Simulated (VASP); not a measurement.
Here is a VASP 6.6.1 calculation.

The input INCAR:

```
ALGO = Fast ; DIPOL = 0.5 0.5 0.500
EDIFF = 1E-7 ; ENCUT = 520
GGA = PE ; IDIPOL = 3
ISIF = 2 ; ISMEAR = 0
IVDW = 12 ; LASPH = T
LCHARG = F ; LDIPOL = T
LREAL = F ; LWAVE = F
NBANDS = 28 ; NELM = 100
PREC = Accurate ; SIGMA = 0.1
```

The input KPOINTS:

```
k-points
0
Gamma
  15 15 1
```

File POSCAR:

```
Sc2NF2
1.0
    3.1098358907      0.0000000000      0.0000000000
   -1.5549179454      2.6931968830      0.0000000000
    0.0000000000      0.0000000000     34.0000000000
Sc N F
2 1 2
Direct
    0.3333333333      0.6666666667      0.5374820537
    0.6666666667      0.3333333333      0.4625179463
    0.0000000000      0.0000000000      0.5000000000
    0.0000000000      0.0000000000      0.5754000701
    0.0000000000      0.0000000000      0.4245999299
```

Potentials or basis: VASP PAW PBE potentials, release 64 (Sc_sv, N, F).

Run with:

```sh
$ cat potpaw_PBE.64/Sc_sv/POTCAR potpaw_PBE.64/N/POTCAR potpaw_PBE.64/F/POTCAR > POTCAR
$ mpirun -np 1 vasp_std > vasp.out
```

Q: What does it give for the largest force?

A: 0.042 eV/Å.

Q: What does it give for the dispersion energy per atom?

A: -0.188 eV.

Q: Estimate the band gap on the k mesh.

A: None (metal or under the smearing width).

Forces in eV/Å, atoms in the order of the input:
```
Sc   0.000  0.000  0.029
Sc   0.000  0.000 -0.029
N    0.000  0.000  0.000
F    0.000  0.000  0.042
F    0.000  0.000 -0.042
```

Caveat: an odd number of electrons without spin polarisation forces a metal; a magnetic or distorted state may lie lower.

Timing: the PBE+D3(BJ) single point behind this (5 atoms in its input) needed 3.7 min (wall time) on one MPI rank of Intel Xeon 6975P-C (Granite Rapids). The host was shared, so the time is rough.
